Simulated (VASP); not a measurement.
# Ti19Al5 in VASP: a series of runs

The runs below take Ti19Al5 through single point, with PBE.

Program: VASP 6.6.1. These are calculated values, not measurements. Logs are shortened: lines on timing, memory, paths and dates and some standing lists are left out, and cuts for length are marked.

### 1 The cell of the first run

The cell holds a disordered packing, 24 atoms: a = 7.771 Å, b = 7.671 Å, c = 7.440 Å, α = 89.57°, β = 86.51°, γ = 91.90°.

### 2 Single point, PBE

INCAR reads:

```
SYSTEM = Ti19Al5
ALGO = Normal
EDIFF = 1E-7
ENCUT = 520
GGA = PE
ISIF = 2
ISMEAR = -1
ISYM = 0
LASPH = .True.
LCHARG = .False.
LREAL = Auto
LWAVE = .False.
NBANDS = 140
NELM = 60
PREC = Accurate
SIGMA = 0.156
```

KPOINTS reads:

```
Automatic mesh
0
Gamma
  1 1 1
  0.25 0.25 0.25
```

POSCAR reads:

```
Ti19Al5
1.0
    7.7665530000     -0.1286440000      0.2320170000
   -0.1286440000      7.6697090000      0.0303640000
    0.2320170000      0.0303640000      7.4366650000
Ti Al
19 5
Direct
    0.8528038819      0.4044337354      0.3036175188
    0.3831213250      0.1767112968      0.4000472897
    0.7763834031      0.9561287809      0.8007360769
    0.3481395045      0.2442092016      0.7079616398
    0.1345054190      0.7113981207      0.1802050467
   -0.0174387652      0.1660473686      0.1929129829
    0.5394470863      0.2472554763      1.0039546544
    0.2346521782      0.4010238909      0.0266779553
    0.8964734095      0.3236928718      0.8834736160
    0.9138353382      0.7405325411      0.4710623830
    0.2351518718      0.8056092787      0.6093446791
    0.6012271091      0.8930512600      0.5781838339
    0.0675553174      1.0042890644      0.8939767738
    0.4381209814      0.8495708245      0.2957988716
    0.7413654239      0.9616633055      0.2337473416
    0.0934278852      0.4535671857      0.5863065001
    0.7546758026      0.2313183751      0.5687949683
    0.3507101586      0.6235445234      0.8370344738
    0.6240072101      0.6175493975      0.1198660218
    0.4645647565      0.5106416062      0.4404210701
    0.9841318466      0.6350419170      0.8734669732
    0.0344632299      0.0571305731      0.5662171460
    0.6705620085      0.5255815132      0.7519601135
    0.4758818114     -0.0948053495     -0.0916288418
```

Potentials or basis: VASP PAW PBE potentials, release 64 (Ti_sv, Al).

Command:

```sh
cat potpaw_PBE.64/Ti_sv/POTCAR potpaw_PBE.64/Al/POTCAR > POTCAR
mpirun -np 1 vasp_std > vasp.out
```

OUTCAR:

```text
SYSTEM = Ti19Al5
   EDIFF = 1E-7
   ENCUT = 520
   GGA = PE
   ISIF = 2
   ISMEAR = -1
   ISYM = 0
   LASPH = .True.
   LREAL = Auto
   NELM = 60
   PREC = Accurate

 ion  position               nearest neighbor table
   1  0.853  0.404  0.304-   6 2.25  17 2.44  19 2.86  10 2.91  16 2.92
   2  0.383  0.177  0.400-   4 2.35  20 2.64  14 2.67  22 3.02
   3  0.776  0.956  0.801-  12 2.25  13 2.42  24 2.44  22 2.67  17 2.73  21 3.05
   4  0.348  0.244  0.708-   2 2.35   7 2.73   8 2.78  16 2.78  20 2.92  22 3.04
   5  0.135  0.711  0.180-  21 2.69  10 2.69  14 2.74   8 2.76
   6  0.983  0.166  0.193-   1 2.25  15 2.41  13 2.62   9 2.72   8 2.84  22 2.95
   7  0.539  0.247  0.004-   8 2.68   4 2.73  24 2.76   9 2.90  23 2.95
   8  0.235  0.401  0.027-  18 2.33   7 2.68   5 2.76   4 2.78   6 2.84  21 2.96
   9  0.896  0.324  0.883-  21 2.46  23 2.61   6 2.72  17 2.74  16 2.77  13 2.83   7 2.90
  10  0.914  0.741  0.471-  22 2.69   5 2.69  11 2.79  16 2.80  12 2.81  15 2.86   1 2.91
  11  0.235  0.806  0.609-  18 2.42  22 2.55  14 2.75  10 2.79  13 2.89  16 2.89  12 2.90  21 2.95
                            24 3.08
  12  0.601  0.893  0.578-   3 2.25  14 2.54  24 2.59  15 2.76  10 2.81  17 2.82  11 2.90
  13  0.068  0.004  0.894-   3 2.42  22 2.50   6 2.62   9 2.83  11 2.89  21 2.89
  14  0.438  0.850  0.296-  15 2.50  12 2.54  19 2.63   2 2.67   5 2.74  11 2.75  20 2.82  24 2.91

  15  0.741  0.962  0.234-   6 2.41  14 2.50  12 2.76  10 2.86  19 2.91
  16  0.093  0.454  0.586-  21 2.67   9 2.77   4 2.78  10 2.80  11 2.89   1 2.92  20 3.04  22 3.07

  17  0.755  0.231  0.569-   1 2.44  22 2.59  23 2.72   3 2.73   9 2.74  12 2.82
  18  0.351  0.624  0.837-   8 2.33  24 2.42  11 2.42  23 2.66  21 2.85
  19  0.624  0.618  0.120-  14 2.63  20 2.73  23 2.84   1 2.86  15 2.91  24 3.00
  20  0.465  0.511  0.440-   2 2.64  19 2.73  14 2.82  23 2.90   4 2.92  16 3.04
  21  0.984  0.635  0.873-   9 2.46  16 2.67   5 2.69  23 2.76  18 2.85  13 2.89  11 2.95   8 2.96
                             3 3.05
  22  0.034  0.057  0.566-  13 2.50  11 2.55  17 2.59   3 2.67  10 2.69   6 2.95   2 3.02   4 3.04
                            16 3.07
  23  0.671  0.526  0.752-   9 2.61  18 2.66  17 2.72  21 2.76  19 2.84  20 2.90   7 2.95
  24  0.476  0.905  0.908-  18 2.42   3 2.44  12 2.59   7 2.76  14 2.91  19 3.00  11 3.08

IMPORTANT INFORMATION: All symmetrisations will be switched off!
NOSYMM: (Re-)initialisation of all symmetry stuff for point group C_1.

----------------------------------------------------------------------------------------

                                     Primitive cell

  volume of cell :     442.4364

  direct lattice vectors                    reciprocal lattice vectors
     7.766553000 -0.128644000  0.232017000     0.128913747  0.002178228 -0.004030882
    -0.128644000  7.669709000  0.030364000     0.002178228  0.130421956 -0.000600473
     0.232017000  0.030364000  7.436665000    -0.004030882 -0.000600473  0.134597090

  length of vectors
     7.771082722  7.670847893  7.440345434     0.128995143  0.130441526  0.134658773

  position of ions in fractional coordinates (direct lattice)
     0.852803882  0.404433735  0.303617519
     0.383121325  0.176711297  0.400047290
     0.776383403  0.956128781  0.800736077
     0.348139504  0.244209202  0.707961640
     0.134505419  0.711398121  0.180205047
     0.982561235  0.166047369  0.192912983
[... 16 lines left out ...]
     0.670562008  0.525581513  0.751960113
     0.475881811  0.905194651  0.908371158

  ion indices of the primitive-cell ions
   primitive index   ion index
                 1           1
                 2           2
                 3           3
                 4           4
                 5           5
                 6           6
[... 16 lines left out ...]
                23          23
                24          24

----------------------------------------------------------------------------------------

 KPOINTS: Automatic mesh

Automatic generation of k-mesh.
 Grid dimensions read from file:
 generate k-points for:    1    1    1

 Generating k-lattice:

  Cartesian coordinates                     Fractional coordinates (reciprocal lattice)
     0.128913747  0.002178228 -0.004030882     1.000000000  0.000000000  0.000000000
     0.002178228  0.130421956 -0.000600473    -0.000000000  1.000000000  0.000000000
    -0.004030882 -0.000600473  0.134597090     0.000000000  0.000000000  1.000000000

  Length of vectors
     0.128995143  0.130441526  0.134658773

  Shift w.r.t. Gamma in fractional coordinates (k-lattice)
     0.250000000  0.250000000  0.250000000

 Subroutine IBZKPT returns following result:
 ===========================================

 Found      1 irreducible k-points:

 Following reciprocal coordinates:
            Coordinates               Weight
  0.250000  0.250000  0.250000      2.000000
   k-points           NKPTS =      1   k-points in BZ     NKDIM =      1   number of bands    NBANDS=    140
   number of dos      NEDOS =    301   number of ions     NIONS =     24
   total plane-waves  NPLWV = 201600
   dimension x,y,z NGX =    60 NGY =   60 NGZ =   56
   dimension x,y,z NGXF=   120 NGYF=  120 NGZF=  112
   ions per type =              19   5
   NGX,Y,Z   is equivalent  to a cutoff of  12.84, 13.00, 12.51 a.u.
   NGXF,Y,Z  is equivalent  to a cutoff of  25.67, 26.01, 25.03 a.u.
 SYSTEM =  Ti19Al5
   PREC   = accura    normal or accurate (medium, high low for compatibility)
   ISTART =      0    job   : 0-new  1-cont  2-samecut
   ICHARG =      2    charge: 1-file 2-atom 10-const
   ISPIN  =      1    spin polarized calculation?
   LNONCOLLINEAR =      F non collinear calculations
   LSORBIT =      F    spin-orbit coupling
   LASPH  =      T    aspherical Exc in radial PAW
   ENCUT  =  520.0 eV  38.22 Ry    6.18 a.u.  14.45 14.26 13.83*2*pi/ulx,y,z
   NELM   =     60;   NELMIN=  2; NELMDL= -5     # of ELM steps
   EDIFF  = 0.1E-06   stopping-criterion for ELM
   LREAL  =      T    real-space projection
   EDIFFG = 0.1E-05   stopping-criterion for IOM
   NSW    =      0    number of steps for IOM
   IBRION =     -1    ionic relax: 0-MD 1-quasi-New 2-CG
   NFREE  =      0    steps in history (QN), initial steepest desc. (CG)
   ISIF   =      2    stress and relaxation
   ISYM   =      0    0-nonsym 1-usesym 2-fastsym
   POTIM  = 0.5000    time-step for ionic-motion
   TEBEG  =    0.0;   TEEND  =   0.0 temperature during run
   PSTRESS=    0.0 pullay stress
   NELECT =     243.0000    total number of electrons
   NUPDOWN=      -1.0000    fix difference up-down
   EMIN   =  10.00;   EMAX   =-10.00  energy-range for DOS
   EFERMI =   0.00;   METHOD = LEGACY
   ISMEAR =    -1;   SIGMA  =   0.16  broadening in eV -4-tet -1-fermi 0-gaus
   EFERMI_NEDOS =   21; number of points for ismear=-14 and -15
   IALGO  =     38    algorithm
   IMIX   =      4    mixing-type and parameters
     AMIX     =   0.40;   BMIX     =  1.00
     AMIX_MAG =   1.60;   BMIX_MAG =  1.00
  volume/ion in A,a.u.               =      18.43       124.40
  Fermi-wavevector in a.u.,A,eV,Ry     =   1.340685  2.533527 24.455592  1.797435
  Thomas-Fermi vector in A             =   2.468978
   LORBIT       =      0    0 simple, 1 ext, 2 COOP (PROOUT), +10 PAW based schemes
   GGA     = PE    functional components
   LHFCALC =     F    Hartree Fock is set to
   AEXX    =    0.0000 exact exchange contribution
   IVDW    =     0    specifies the selected vdW correction
   LEPSILON=     F    determine dielectric tensor
   LRPA    =     F    only Hartree local field effects (RPA)
 non-spin polarized calculation
  energy-cutoff  :      520.00
  volume of cell :      442.44
 maximum number of plane-waves:     11931
 NGX is ok and might be reduce to    60
   NGX = 29   NGY = 29   NGZ = 27

 number of electron     243.0000003 magnetization

 Free energy of the ion-electron system (eV)
  ---------------------------------------------------
  ext. energy  EPLUGINS =         0.00000000
  ---------------------------------------------------
  free energy    TOTEN  =      -160.69780213 eV

  energy without entropy =     -158.05598347  energy(sigma->0) =     -159.37689280

 E-fermi :   7.2813     XC(G=0): -10.8124

 val. band max:        7.2227123609   @ k =   0.2500   0.2500   0.2500
 cond. band min:       7.2977369814   @ k =   0.2500   0.2500   0.2500
 fundamental gap:      0.0750246206
 Fermi energy:         7.2812584322

 k-point     1 :       0.2500    0.2500    0.2500
  band No.  band energies     occupation
      1     -49.7077      2.00000
      2     -49.6396      2.00000
      3     -49.6180      2.00000
      4     -49.5519      2.00000
      5     -49.4195      2.00000
      6     -49.3851      2.00000
[... 125 lines left out ...]
    132       7.8692      0.04512
    133       7.9495      0.02722
 [bands above 133 left out]

------------------------ aborting loop because EDIFF is reached ----------------------------------------

  FORCE on cell =-STRESS in cart. coord.  units (eV):
  Direction    XX          YY          ZZ          XY          YZ          ZX
  --------------------------------------------------------------------------------------
  -------------------------------------------------------------------------------------
  Total       -4.4686120      3.9093435     -0.6963483      1.0067824     -0.2055555     -0.3173314
  in kB      -16.1820066     14.1567501     -2.5216584      3.6458209     -0.7443701     -1.1491397
  external PRESSURE =      -1.5156383 kB  Pullay stress =       0.0000000 kB

 VOLUME and BASIS-vectors are now :
 -----------------------------------------------------------------------------
  energy-cutoff  :      520.00
  volume of cell :      442.44
      direct lattice vectors                 reciprocal lattice vectors
     7.766553000 -0.128644000  0.232017000     0.128913747  0.002178228 -0.004030882
    -0.128644000  7.669709000  0.030364000     0.002178228  0.130421956 -0.000600473
     0.232017000  0.030364000  7.436665000    -0.004030882 -0.000600473  0.134597090

 POSITION                                       TOTAL-FORCE (eV/Angst)
 -----------------------------------------------------------------------------------
      6.64176      3.00140      2.46805        -0.650105      1.878226     -1.148339
      3.04562      1.31818      3.06927         0.019275     -0.517252     -1.016317
      6.09261      7.25767      6.16397         1.422991     -0.391800      1.279231
      2.83669      1.84972      5.35306         0.645419     -0.483087      0.406048
      0.99494      5.44438      1.39293        -0.291192      0.068548      0.396180
      7.65451      1.15299      1.66764         1.574246     -1.053690      0.556943
[... 16 lines left out ...]
      5.31481      3.96763      5.76362         0.273860      0.755910     -0.401961
      3.79027      6.90894      6.89315        -1.809804      1.342676      1.913234
 -----------------------------------------------------------------------------------
    total drift:                                0.019122      0.008764      0.020161

  FREE ENERGIE OF THE ION-ELECTRON SYSTEM (eV)
  ---------------------------------------------------
  free  energy   TOTEN  =      -160.6978021311 eV

  energy  without entropy=     -158.0559834724  energy(sigma->0) =     -159.37689280
```

Wall time 3.2 min (1 thread of Intel Xeon Platinum 8488C (Sapphire Rapids), shared host); peak memory 0.46 GiB.

What came out:

```yaml
Free_energy: -160.6978 eV
Pressure: -0.2 GPa
Largest_force: 2.956 eV/Å
Band_gap_on_the_k_mesh: zero (an odd number of electrons rules out a gap without spin polarisation)
```

Forces in eV/Å, atoms in the order of the input:
```
Ti  -0.650  1.878 -1.148
Ti   0.019 -0.517 -1.016
Ti   1.423 -0.392  1.279
Ti   0.645 -0.483  0.406
Ti  -0.291  0.069  0.396
Ti   1.574 -1.054  0.557
Ti   1.127  0.226  0.561
Ti  -0.848 -1.188  1.280
Ti  -0.104 -2.204  0.761
Ti  -0.584 -0.432  0.641
Ti   0.321  0.289 -0.521
Ti  -1.654 -0.865 -0.471
Ti   1.857 -0.269  1.347
Ti  -0.470 -0.028 -0.863
Ti   0.134  0.571 -1.231
Ti   0.218 -0.789 -1.113
Ti  -1.461 -0.155 -0.040
Ti  -0.563 -1.264 -0.058
Ti   0.128  0.003 -0.993
Al  -0.014  0.712  0.616
Al   0.068  2.134 -0.071
Al   0.660  1.659 -1.830
Al   0.274  0.756 -0.402
Al  -1.810  1.343  1.913
```

Levels at points of the mesh, in eV from the Fermi level:
```
           k point  band 119  band 120  band 121  band 122  band 123  band 124
(0.25, 0.25, 0.25)     -0.19     -0.11     -0.06      0.02      0.08      0.13
```

Caveat: the k points lie up to 0.85 Å⁻¹ apart, too coarse for converged energies and pressures of a metal; the atoms stand as in a frame of molecular dynamics.

(Continued in part 2 of 2.)
